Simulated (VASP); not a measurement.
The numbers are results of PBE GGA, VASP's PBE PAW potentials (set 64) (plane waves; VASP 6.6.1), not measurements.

A VASP calculation is set up with these files.

**POSCAR**
```
EuO
1
    0.0000000000     2.5700000000     2.5700000000
    2.5700000000     0.0000000000     2.5700000000
    2.5700000000     2.5700000000     0.0000000000
Eu O
1 1
Direct
  0.0000000000   0.0000000000   0.0000000000
  0.5000000000   0.5000000000   0.5000000000
```

### INCAR
```
ENCUT = 520
EDIFF = 1E-6   ! SCF stop (eV)
LREAL = .FALSE.
SYSTEM = EuO
GGA = PE
LMAXMIX = 6
LWAVE = .FALSE.
ISMEAR = 0
ISIF = 2   ! forces and stress, cell fixed
ALGO = Normal
PREC = Accurate
LCHARG = .FALSE.
SIGMA = 0.05
LASPH = .TRUE.   ! aspherical one-centre terms
NELM = 100   ! most electronic steps
```

File KPOINTS:
```
Automatic mesh
0
gamma
8 8 8
0 0 0
```

POTCAR, in this order: Eu_2 O (PBE.64 set). Program: vasp_std.

Output

OSZICAR:
```
       N       E                     dE             d eps       ncg     rms          rms(c)
DAV:   1     0.101662522890E+03    0.10166E+03   -0.63639E+03   654   0.121E+03
DAV:   2    -0.480578843484E+01   -0.10647E+03   -0.10032E+03   973   0.345E+02
DAV:   3    -0.149020969857E+02   -0.10096E+02   -0.99806E+01   998   0.100E+02
DAV:   4    -0.150564180915E+02   -0.15432E+00   -0.15396E+00  1002   0.112E+01
DAV:   5    -0.150575643444E+02   -0.11463E-02   -0.11459E-02   956   0.833E-01    0.137E+01
DAV:   6    -0.132538345953E+02    0.18037E+01   -0.13899E+01  1000   0.286E+01    0.141E+01
DAV:   7    -0.131250886152E+02    0.12875E+00   -0.71460E-01  1000   0.756E+00    0.834E+00
DAV:   8    -0.131325321400E+02   -0.74435E-02   -0.85221E-02   976   0.397E+00    0.675E-01
DAV:   9    -0.131321303750E+02    0.40177E-03   -0.29809E-03   843   0.580E-01    0.104E-01
DAV:  10    -0.131326433879E+02   -0.51301E-03   -0.65059E-04   941   0.289E-01    0.953E-02
DAV:  11    -0.131326694153E+02   -0.26027E-04   -0.65885E-05  1002   0.104E-01    0.293E-02
DAV:  12    -0.131326748230E+02   -0.54077E-05   -0.94895E-06   724   0.278E-02    0.215E-03
DAV:  13    -0.131326749394E+02   -0.11635E-06   -0.13901E-07   555   0.456E-03
   1 F= -.13132675E+02 E0= -.13132675E+02  d E =-.321680E-13
```

File OUTCAR:
```
------------------------ aborting loop because EDIFF is reached ----------------------------------------
  FORCE on cell =-STRESS in cart. coord.  units (eV):
  Direction    XX          YY          ZZ          XY          YZ          ZX
  --------------------------------------------------------------------------------------
  Total       -1.8162781     -1.8162781     -1.8162781      0.0000000     -0.0000000     -0.0000000
  in kB      -85.7163277    -85.7163277    -85.7163277      0.0000000     -0.0000000     -0.0000000
  external PRESSURE =     -85.7163277 kB  Pullay stress =       0.0000000 kB
  volume of cell :       33.95
      direct lattice vectors                 reciprocal lattice vectors
     0.000000000  2.570000000  2.570000000    -0.194552529  0.194552529  0.194552529
     2.570000000  0.000000000  2.570000000     0.194552529 -0.194552529  0.194552529
     2.570000000  2.570000000  0.000000000     0.194552529  0.194552529 -0.194552529
  FREE ENERGIE OF THE ION-ELECTRON SYSTEM (eV)
  ---------------------------------------------------
  free  energy   TOTEN  =       -13.1326749394 eV

  energy  without entropy=      -13.1326749394  energy(sigma->0) =      -13.13267494
```
(Selected blocks of OUTCAR.)

The 4f electrons are frozen in the core of the lanthanide potential, so 4f levels, which can set the real gap, and their magnetism are missing.

The compound is EuO in the rock salt structure. The cell was not relaxed at this level.
